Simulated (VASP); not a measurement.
Energy against volume of LiF (rock salt). All values below come from RPBE GGA, VASP's PBE PAW potentials (set 64) (plane waves; VASP). Settings: 520 eV cut-off, 11×11×11 Γ-centred mesh, Gaussian smearing of 0.050 eV, potentials Li_sv F.

| V (Å³/atom) | E (eV/atom) |
|---|---|
| 8.590 | -4.61320 |
| 8.856 | -4.61570 |
| 9.122 | -4.61513 |
| 9.387 | -4.61190 |

Problem. Fit these four points and predict the energy of the run at 8.325 Å³/atom.

Solution. A cubic in V^(−2/3), the third-order Birch-Murnaghan form, passes through the four points with V0 = 8.94 Å³/atom and B0 = 60 GPa, and gives -4.6072 eV/atom there. The run gave -4.6071 eV/atom, which agrees with the fit within the rounding of the table; all five points give B0 = 60 GPa.

The compound is LiF in the rock salt structure.
